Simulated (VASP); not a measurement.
# BaHCl in VASP: a series of runs, part 2 of 2

VASP 6.6.1. Earlier steps stand in the parts before.

## Step 5: Molecular dynamics, PBE

Contents of INCAR:

```
SYSTEM = BaHCl
PREC = Accurate ; ENCUT = 520
EDIFF = 1E-5 ; ISMEAR = -1
SIGMA = 0.1 ; LREAL = .FALSE.
LASPH = .TRUE. ; NELM = 60
ALGO = Normal ; ISIF = 2
LWAVE = .FALSE. ; LCHARG = .TRUE.
GGA = PE ; NBANDS = 27
IBRION = 0 ; NSW = 30
POTIM = 0.25 ; TEBEG = 300.0
TEEND = 300.0 ; ISYM = 0
NELMIN = 4 ; RANDOM_SEED = 997265 0 0
MDALGO = 1 ; ANDERSEN_PROB = 0.0
```

Contents of KPOINTS:

```
Automatic mesh
0
G
  3 3 1
  0 0 0
```

Contents of POSCAR:

```
BaHCl
1.0
   -4.4907750000      0.0000000000      0.0000000000
   -0.0750730000      4.5072560000      0.0000000000
    0.0000000000      0.0000000000    -15.9448370000
Cl Ba H
2 2 2
Direct
    0.7880470000      0.7441500000      0.6468140000
    0.2308860000      0.2243310000      0.7880210000
    0.7475880000      0.7626510000      0.8515360000
    0.2619780000      0.2507690000      0.5855160000
    0.7510780000      0.2392150000      0.9526210000
    0.2178440000      0.7460150000      0.9453000000
```

Potentials or basis: VASP PAW PBE potentials, release 64 (Cl, Ba_sv, H).

Run with:

```bash
cat potpaw_PBE.64/Cl/POTCAR potpaw_PBE.64/Ba_sv/POTCAR potpaw_PBE.64/H/POTCAR > POTCAR
mpirun -np 1 vasp_std > vasp.out
```

OUTCAR:

```text
SYSTEM = BaHCl
   PREC = Accurate
   ENCUT = 520
   EDIFF = 1E-5
   ISMEAR = -1
   LREAL = .FALSE.
   LASPH = .TRUE.
   NELM = 60
   ISIF = 2
   GGA = PE
   IBRION = 0
   NSW = 30
   POTIM = 0.25
   TEBEG = 300.0
   ISYM = 0
   NELMIN = 4

 ion  position               nearest neighbor table
   1  0.788  0.744  0.647-   4 3.21   3 3.27   4 3.30   4 3.40   4 3.41
   2  0.231  0.224  0.788-   3 3.20   4 3.23   3 3.25   3 3.38   3 3.53
   3  0.748  0.763  0.852-   6 2.59   5 2.69   6 2.81   2 3.20   2 3.25   1 3.27   2 3.38   2 3.53

   4  0.262  0.251  0.586-   1 3.21   2 3.23   1 3.30   1 3.40   1 3.41
   5  0.751  0.239  0.953-   3 2.69
   6  0.218  0.746  0.945-   3 2.59   3 2.81

IMPORTANT INFORMATION: All symmetrisations will be switched off!
[... 285 lines left out ...]

 number of electron      35.9999999 magnetization

------------------------ aborting loop because EDIFF is reached ----------------------------------------
[... 95 lines left out ...]
--------------------------------------- Ionic step       30  -------------------------------------------

 number of electron      36.0000000 magnetization

 Free energy of the ion-electron system (eV)
  ---------------------------------------------------
  ext. energy  EPLUGINS =         0.00000000
  ---------------------------------------------------
  free energy    TOTEN  =       -19.34000488 eV

  energy without entropy =      -19.15205161  energy(sigma->0) =      -19.24602824

 E-fermi :  -0.9717     XC(G=0):  -4.9192

 val. band max:       -0.9862008790   @ k =   0.0000   0.0000   0.0000
 cond. band min:      -0.8543578406   @ k =   0.0000   0.3333   0.0000
 fundamental gap:      0.1318430384
 Fermi energy:        -0.9717372412

 k-point     1 :       0.0000    0.0000    0.0000
  band No.  band energies     occupation
      1     -31.0298      2.00000
      2     -28.1068      2.00000
      3     -18.0826      2.00000
      4     -16.6593      2.00000
      5     -16.1039      2.00000
      6     -16.0970      2.00000
[... 178 lines left out ...]
  ENERGY OF THE ELECTRON-ION-THERMOSTAT SYSTEM (eV)
  ---------------------------------------------------
% ion-electron   TOTEN  =       -19.340005  see above
  kinetic energy EKIN   =         0.212974
  kin. lattice  EKIN_LAT=         0.000000  (temperature  329.53 K)
  nose potential ES     =         0.000000
  nose kinetic   EPS    =         0.000000
  ---------------------------------------------------
  total energy   ETOTAL =       -19.127031 eV
```

OSZICAR:

```text
N       E                     dE             d eps       ncg     rms          rms(c)
[... 198 lines left out ...]
       N       E                     dE             d eps       ncg     rms          rms(c)
DAV:   1    -0.193399244661E+02   -0.31505E-02   -0.20475E-04   202   0.109E-01    0.377E-03
DAV:   2    -0.193399531549E+02   -0.28689E-04   -0.92870E-06   202   0.960E-03    0.292E-03
DAV:   3    -0.193399693044E+02   -0.16149E-04   -0.22051E-06   222   0.429E-03    0.238E-03
DAV:   4    -0.193399860842E+02   -0.16780E-04   -0.17572E-06   220   0.308E-03    0.163E-03
DAV:   5    -0.193400022350E+02   -0.16151E-04   -0.28944E-06   228   0.417E-03    0.128E-03
DAV:   6    -0.193400048770E+02   -0.26420E-05   -0.28185E-07   180   0.208E-03
     30 T=   330. E= -.19127031E+02 F= -.19340005E+02 E0= -.19246028E+02  EK= 0.21297E+00 SP= 0.00E+00 SK= 0.00E+00
```

CONTCAR:

```text
BaHCl
   1.00000000000000
    -4.4907750000000002    0.0000000000000000    0.0000000000000000
    -0.0750730000000000    4.5072559999999999    0.0000000000000000
     0.0000000000000000    0.0000000000000000  -15.9448369999999997
  Cl              Ba              H
     2     2     2
Direct
     0.7825258208265263    0.7407505539773388    0.6456429795812691
     0.2346012512860497    0.2244512455259745    0.7890322344531008
     0.7482678599237627    0.7646506460893341    0.8516416060627767
     0.2611875152719716    0.2498175561131604    0.5854571476738253
     0.8050838838470078    0.2505369452480027    0.9529678772003354
     0.2430554500410601    0.7070040860984743    0.9441974642530002

  0.36589587E-02 -0.20819000E-02  0.33483645E-02
 -0.24835303E-02  0.30224333E-03 -0.12566121E-02
 -0.41757663E-03  0.11744374E-02 -0.60596646E-03
  0.47464496E-03 -0.61198306E-03 -0.14596023E-03
 -0.33962736E-01  0.98204534E-02  0.14580329E-01
 -0.15546751E-01 -0.23966455E-01  0.14520610E-01

           1
  0.250000000000000
  0.10000000E+01  0.00000000E+00  0.00000000E+00  0.00000000E+00
  0.78232406E+00  0.74063508E+00  0.64559048E+00
  0.23473923E+00  0.22446801E+00  0.78905194E+00
  0.74829002E+00  0.76471579E+00  0.85165111E+00
  0.26116166E+00  0.24978361E+00  0.58545944E+00
  0.80696547E+00  0.25108165E+00  0.95273927E+00
  0.24394316E+00  0.70567476E+00  0.94396979E+00
[... 10 lines left out ...]
  0.00000000E+00  0.00000000E+00  0.00000000E+00
  0.00000000E+00  0.00000000E+00  0.00000000E+00
```

Run time: 4.9 min. Hardware: 1 thread of AMD EPYC 9R45 (Zen 5), shared host; peak memory 0.46 GiB.

Step by step:
| step | potential energy change (eV) | largest force (eV/Å) | pressure (GPa) | volume (Å³) | temperature (K) |
| --- | --- | --- | --- | --- | --- |
| 1 | 0.0000 | 1.4128 | -0.87 | 322.74 | 298 |
| 2 | 0.0018 | 1.4188 | -0.88 | 322.74 | 296 |
| 3 | 0.0035 | 1.4236 | -0.89 | 322.74 | 293 |
| 4 | 0.0051 | 1.4283 | -0.89 | 322.74 | 291 |
| 5 | 0.0064 | 1.4304 | -0.89 | 322.74 | 288 |
| 6 | 0.0076 | 1.4344 | -0.90 | 322.74 | 287 |
| 7 | 0.0086 | 1.4384 | -0.90 | 322.74 | 285 |
| 8 | 0.0094 | 1.4421 | -0.91 | 322.74 | 284 |
| 9 | 0.0101 | 1.4443 | -0.91 | 322.74 | 283 |
| 10 | 0.0105 | 1.4472 | -0.91 | 322.74 | 282 |
| 11 | 0.0108 | 1.4503 | -0.92 | 322.74 | 282 |
| 12 | 0.0109 | 1.4524 | -0.92 | 322.74 | 282 |
| 13 | 0.0108 | 1.4527 | -0.92 | 322.74 | 282 |
| 14 | 0.0105 | 1.4545 | -0.93 | 322.74 | 282 |
| 15 | 0.0100 | 1.4561 | -0.93 | 322.74 | 283 |
| 16 | 0.0093 | 1.4557 | -0.93 | 322.74 | 284 |
| 17 | 0.0084 | 1.4563 | -0.93 | 322.74 | 286 |
| 18 | 0.0073 | 1.4554 | -0.93 | 322.74 | 287 |
| 19 | 0.0060 | 1.4570 | -0.93 | 322.74 | 289 |
| 20 | 0.0046 | 1.4549 | -0.94 | 322.74 | 291 |
| 21 | 0.0029 | 1.4538 | -0.94 | 322.74 | 294 |
| 22 | 0.0011 | 1.4534 | -0.94 | 322.74 | 297 |
| 23 | -0.0010 | 1.4506 | -0.94 | 322.74 | 300 |
| 24 | -0.0032 | 1.4482 | -0.94 | 322.74 | 303 |
| 25 | -0.0056 | 1.4456 | -0.94 | 322.74 | 307 |
| 26 | -0.0081 | 1.4430 | -0.94 | 322.74 | 311 |
| 27 | -0.0109 | 1.4400 | -0.94 | 322.74 | 315 |
| 28 | -0.0138 | 1.4356 | -0.94 | 322.74 | 320 |
| 29 | -0.0168 | 1.4311 | -0.94 | 322.74 | 324 |
| 30 | -0.0201 | 1.4265 | -0.93 | 322.74 | 330 |

Caveat: the k mesh is coarse (spacing up to 0.47 Å⁻¹), so the values aren't converged.
